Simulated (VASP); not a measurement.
From an unnamed-code input to VASP: BeI2 (strained 1T (CdI2) bulk)

Unnamed-code input

```yaml
crystal:
  lattice:
    - [3.6375842101, 0.0, 0.0]
    - [-1.818792105, 3.1502403343, 0.0]
    - [0.0, 0.0, 6.3180736981]
  atoms:
    - { symbol: Be, position: [0.0, 0.0, 0.0] }
    - { symbol: I, position: [0.3333333333, 0.6666666667, 0.2405639006] }
    - { symbol: I, position: [0.6666666667, 0.3333333333, 0.7594360994] }
kpoints:
  mp_grid: { grid: [12, 12, 4] }
  band_path:
    path:
      - [0.0, 0.0, 0.0]
      - [0.5, 0.0, 0.0]
      - [0.3333333333, 0.3333333333, 0.0]
      - [0.0, 0.0, 0.5]
      - [0.5, 0.0, 0.5]
      - [0.3333333333, 0.3333333333, 0.5]
      - [0.15, 0.0, 0.0]
      - [0.5, 0.0, 0.3]
      - [0.5, 0.0, 0.2]
    npoints: 1
hamiltonian:
  xc: pbe
scf:
  occupations: { method: fermi_dirac, width: 0.02 }
  n_extra_bands: 4
output:
  forces: true
  stress: true
  eigenvalues: true
```

Write VASP inputs for this cell and level of theory.



INCAR

```
ENCUT = 520
GGA = PE
ISMEAR = -1
EDIFF = 1E-7
LWAVE = .FALSE.
IBRION = -1
NBANDS = 15
LREAL = .FALSE.
LASPH = .TRUE.
LCHARG = .FALSE.
ISIF = 2
PREC = Accurate
NELM = 120
NSW = 0
SIGMA = 0.02
```

KPOINTS

```
KPOINTS created by Atomic Simulation Environment
0
Gamma
12 12 4
0 0 0
```

KPOINTS_OPT

```
special points
9
Reciprocal
0.0000000000 0.0000000000 0.0000000000 1
0.5000000000 0.0000000000 0.0000000000 1
0.3333333333 0.3333333333 0.0000000000 1
0.0000000000 0.0000000000 0.5000000000 1
0.5000000000 0.0000000000 0.5000000000 1
0.3333333333 0.3333333333 0.5000000000 1
0.1500000000 0.0000000000 0.0000000000 1
0.5000000000 0.0000000000 0.3000000000 1
0.5000000000 0.0000000000 0.2000000000 1
```

POSCAR

```
Be I
 1.0000000000000000
     3.6375842100701217   -0.0000000000288675    0.0000000000000000
    -1.8187921050100608    3.1502403343403089    0.0000000000000000
     0.0000000000000000    0.0000000000000000    6.3180736981000001
 Be  I
   1   2
Cartesian
  0.0000000000000000 -0.0000000000000000  0.0000000000000000
  0.0000000000166664  2.1001602228839165  1.5199004531725719
  1.8187921050433942  1.0500801114275242  4.7981732449274261
```

VASP ran with the recommended PBE PAW datasets (16 valence electrons in the cell). Other inputs would serve too.

|  | unnamed code | VASP |
| --- | --- | --- |
| gap between bands v and c | 2.14 eV | 2.13 eV |
| least direct gap | 3.02 eV | 3.01 eV |
| pressure | 7.2 GPa | 7.2 GPa |
| largest force | 0.06 eV/Å | 0.06 eV/Å |

Each program uses its own PAW datasets. VASP's cell holds 16 valence electrons and the unnamed code's 36. The unnamed code's stress includes a Pulay correction; VASP's doesn't.

Cost: the PBE single point behind this (3 atoms in its input) took 70 s on one MPI rank of Intel Xeon Platinum 8488C. Command: `mpirun -np 1 vasp_std`. The host was shared with other jobs.
